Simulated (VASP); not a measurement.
Method: PBE GGA with D3 dispersion (Becke-Johnson damping), VASP's PBE PAW potentials (set 64) (plane waves; VASP).

Input for VASP

POSCAR:
```
Gd
1
    1.8150000000    -3.1436720000     0.0000000000
    1.8150000000     3.1436720000     0.0000000000
    0.0000000000     0.0000000000     5.7800000000
Gd
2
Direct
  0.3333330000   0.6666670000   0.2500000000
  0.6666670000   0.3333330000   0.7500000000
```

INCAR:
```
# general
SYSTEM  = Gd
PREC    = Accurate
ENCUT   = 520
LREAL   = F
LASPH   = T

# electronic loop
EDIFF   = 1E-6
NELM    = 100
ALGO    = Normal
LMAXMIX = 6

# smearing
ISMEAR  = 1
SIGMA   = 0.1

# functional
GGA     = PE
IVDW    = 12

# ions
IBRION  = 2
NSW     = 60
ISIF    = 3
EDIFFG  = -0.01

# output
LWAVE   = F
LCHARG  = F
```

### KPOINTS
```
Regular mesh
0
gamma
  10 10 6
```

POTCAR, in this order: Gd_3 (PBE.64 set). Program: vasp_std.

Output of the run:

OSZICAR:
```
       N       E                     dE             d eps       ncg     rms          rms(c)
DAV:   1     0.381377828119E+02    0.38138E+02   -0.88513E+03  1456   0.122E+03
DAV:   2    -0.733632599726E+01   -0.45474E+02   -0.44490E+02  1581   0.232E+02
DAV:   3    -0.911842462964E+01   -0.17821E+01   -0.16560E+01  1950   0.273E+01
DAV:   4    -0.915252572256E+01   -0.34101E-01   -0.33712E-01  1816   0.382E+00
DAV:   5    -0.915344217299E+01   -0.91645E-03   -0.91643E-03  2140   0.472E-01    0.227E+01
DAV:   6    -0.915417618189E+01   -0.73401E-03   -0.21617E-02  1651   0.118E+00    0.136E+01
DAV:   7    -0.916249048598E+01   -0.83143E-02   -0.39042E-02  1566   0.159E+00    0.211E-01
DAV:   8    -0.916215626990E+01    0.33422E-03   -0.22008E-03  1686   0.351E-01    0.566E-02
DAV:   9    -0.916216515275E+01   -0.88829E-05   -0.21323E-04  1876   0.107E-01    0.343E-02
DAV:  10    -0.916215990774E+01    0.52450E-05   -0.32374E-05  1714   0.401E-02    0.431E-02
DAV:  11    -0.916216136962E+01   -0.14619E-05   -0.54355E-06  1641   0.166E-02    0.195E-03
DAV:  12    -0.916216153157E+01   -0.16195E-06   -0.27509E-07   908   0.414E-03
   1 F= -.10052264E+02 E0= -.10052868E+02  d E =-.100523E+02
       N       E                     dE             d eps       ncg     rms          rms(c)
DAV:   1    -0.942827788623E+01   -0.26612E+00   -0.63408E+00  1456   0.198E+01    0.288E+00
DAV:   2    -0.921412177167E+01    0.21416E+00   -0.41709E-01  1481   0.526E+00    0.139E+00
DAV:   3    -0.912589740632E+01    0.88224E-01   -0.24505E-01  1456   0.381E+00    0.531E-01
DAV:   4    -0.912638183853E+01   -0.48443E-03   -0.11002E-02  1751   0.845E-01    0.421E-01
DAV:   5    -0.912645498886E+01   -0.73150E-04   -0.16342E-03  1743   0.246E-01    0.534E-02
DAV:   6    -0.912647319336E+01   -0.18205E-04   -0.13478E-04  1928   0.694E-02    0.350E-02
DAV:   7    -0.912647030482E+01    0.28885E-05   -0.71893E-06  1902   0.206E-02    0.362E-03
DAV:   8    -0.912647027454E+01    0.30279E-07   -0.33549E-07   801   0.488E-03
   2 F= -.10080774E+02 E0= -.10081210E+02  d E =-.285102E-01
       N       E                     dE             d eps       ncg     rms          rms(c)
DAV:   1    -0.913829330352E+01   -0.11823E-01   -0.80937E-02  1456   0.226E+00    0.330E-01
DAV:   2    -0.913560654978E+01    0.26868E-02   -0.53761E-03  1486   0.593E-01    0.157E-01
DAV:   3    -0.913449237269E+01    0.11142E-02   -0.27397E-03  1456   0.398E-01    0.545E-02
DAV:   4    -0.913448263908E+01    0.97336E-05   -0.16839E-04  1766   0.105E-01    0.415E-02
DAV:   5    -0.913447731729E+01    0.53218E-05   -0.21710E-05  1852   0.279E-02    0.754E-03
DAV:   6    -0.913447683065E+01    0.48663E-06   -0.20235E-06  1304   0.983E-03
   3 F= -.10081255E+02 E0= -.10081736E+02  d E =-.289911E-01
       N       E                     dE             d eps       ncg     rms          rms(c)
DAV:   1    -0.913574599599E+01   -0.12687E-02   -0.20151E-03  1456   0.356E-01    0.524E-02
DAV:   2    -0.913567870407E+01    0.67292E-04   -0.13363E-04  1486   0.935E-02    0.249E-02
DAV:   3    -0.913565104063E+01    0.27663E-04   -0.69645E-05  1456   0.634E-02    0.872E-03
DAV:   4    -0.913565042803E+01    0.61260E-06   -0.41859E-06  1550   0.165E-02
   4 F= -.10081245E+02 E0= -.10081733E+02  d E =-.289810E-01
       N       E                     dE             d eps       ncg     rms          rms(c)
DAV:   1    -0.913603731061E+01   -0.38627E-03   -0.39367E-03  1466   0.458E-01    0.401E-02
DAV:   2    -0.913598168772E+01    0.55623E-04   -0.69476E-05  1666   0.680E-02    0.275E-02
DAV:   3    -0.913595846184E+01    0.23226E-04   -0.31801E-05  1846   0.429E-02    0.123E-02
DAV:   4    -0.913595828054E+01    0.18130E-06   -0.47289E-06  1693   0.155E-02
   5 F= -.10081282E+02 E0= -.10081783E+02  d E =-.376065E-04
       N       E                     dE             d eps       ncg     rms          rms(c)
DAV:   1    -0.913665604355E+01   -0.69758E-03   -0.11186E-02  1466   0.773E-01    0.680E-02
DAV:   2    -0.913649779758E+01    0.15825E-03   -0.19609E-04  1681   0.114E-01    0.461E-02
DAV:   3    -0.913643146202E+01    0.66336E-04   -0.89963E-05  1849   0.720E-02    0.208E-02
DAV:   4    -0.913643101553E+01    0.44649E-06   -0.13450E-05  1888   0.260E-02    0.117E-02
DAV:   5    -0.913643075561E+01    0.25992E-06   -0.34100E-07   733   0.496E-03
   6 F= -.10081301E+02 E0= -.10081817E+02  d E =-.566306E-04
```

**OUTCAR**
```
------------------------ aborting loop because EDIFF is reached ----------------------------------------
 Edisp (eV)   -0.94487
  FORCE on cell =-STRESS in cart. coord.  units (eV):
  Direction    XX          YY          ZZ          XY          YZ          ZX
  --------------------------------------------------------------------------------------
  Total      -0.01337    -0.01337    -0.01461     0.00000     0.00000    -0.00000
  in kB      -0.34428    -0.34428    -0.37619     0.00000     0.00000    -0.00000
  external pressure =       -0.35 kB  Pullay stress =        0.00 kB
  volume of cell :       62.24
      direct lattice vectors                 reciprocal lattice vectors
     1.787380690 -3.095833962  0.000000000     0.279738951 -0.161507370  0.000000000
     1.787380690  3.095833962  0.000000000     0.279738951  0.161507370 -0.000000000
     0.000000000  0.000000000  5.624299844    -0.000000000 -0.000000000  0.177799909
 POSITION                                       TOTAL-FORCE (eV/Angst)
 -----------------------------------------------------------------------------------
      1.78738      1.03195      1.40607         0.000000     -0.000000      0.000000
      1.78738     -1.03195      4.21822        -0.000000      0.000000      0.000000
 -----------------------------------------------------------------------------------
    total drift:                                0.000000      0.000110     -0.000010
  FREE ENERGIE OF THE ION-ELECTRON SYSTEM (eV)
  ---------------------------------------------------
  free  energy   TOTEN  =       -10.0813014970 eV

  energy  without entropy=      -10.0828465544  energy(sigma->0) =      -10.08181652

 reached required accuracy - stopping structural energy minimisation
```
(Selected blocks of OUTCAR.)

### CONTCAR
```
Gd
   1.00000000000000
     1.7873806903402385   -3.0958339622630366    0.0000000000000000
     1.7873806903402385    3.0958339622630366    0.0000000000000000
     0.0000000000000000    0.0000000000000000    5.6242998439665062
  Gd
     2
Direct
     0.3333330000000032    0.6666669999999968    0.2500000000000000
     0.6666669999999968    0.3333330000000032    0.7500000000000000
```

### OUTCAR
```
 val. band max:        3.5323875307   @ k =   0.4000   0.2000   0.0000

 cond. band min:       3.5634355405   @ k =   0.4000   0.1000   0.5000


 Fermi energy:         3.5624298270

 k-point     1 :       0.0000    0.0000    0.0000
  band No.  band energies     occupation
      1     -18.7429      2.00000
      2     -17.9781      2.00000
      3     -17.9781      2.00000
      4     -17.8368      2.00000
      5     -17.8368      2.00000
      6     -17.7782      2.00000
      7      -1.2741      2.00000
      8       1.3512      2.00000
      9       5.2429     -0.00000
     10       5.2429     -0.00000
     11       5.2634     -0.00000
     12       5.5835      0.00000
     13       5.9775      0.00000

 k-point     2 :       0.1000    0.0000    0.0000
  band No.  band energies     occupation
      1     -18.7146      2.00000
      2     -18.0385      2.00000
      3     -17.9983      2.00000
      4     -17.9008      2.00000
      5     -17.8444      2.00000
      6     -17.7916      2.00000
      7      -1.0188      2.00000
      8       1.5925      2.00000
      9       4.7076     -0.00000
     10       4.8598     -0.00000
     11       5.4863     -0.00000
     12       5.6981      0.00000
     13       5.9901      0.00000

 k-point     3 :       0.2000    0.0000    0.0000
  band No.  band energies     occupation
      1     -18.6351      2.00000
      2     -18.1966      2.00000
      3     -18.0605      2.00000
      4     -18.0487      2.00000
      5     -17.8662      2.00000
      6     -17.8318      2.00000
      7      -0.3208      2.00000
      8       2.1593      2.00000
      9       3.9940     -0.00000
     10       4.0327     -0.00000
     11       5.1895     -0.00000
     12       5.7933      0.00000
     13       5.8131      0.00000

 k-point     4 :       0.3000    0.0000    0.0000
  band No.  band energies     occupation
      1     -18.5204      2.00000
      2     -18.3907      2.00000
      3     -18.2447      2.00000
...
```

The 4f electrons are frozen in the core of the lanthanide potential, so the 4f levels and their magnetism are missing. The run is not spin-polarised, though real Gd is ferromagnetic at low temperature. Gd is a metal: the band maximum and minimum printed above are only the mesh levels next to the Fermi energy, not the edges of a gap. Energy and stress use the plane-wave basis of the starting cell.

The crystal is elemental Gd in the hcp structure. This run relaxes it. Symmetry was kept, so distortions that lower it aren't found.
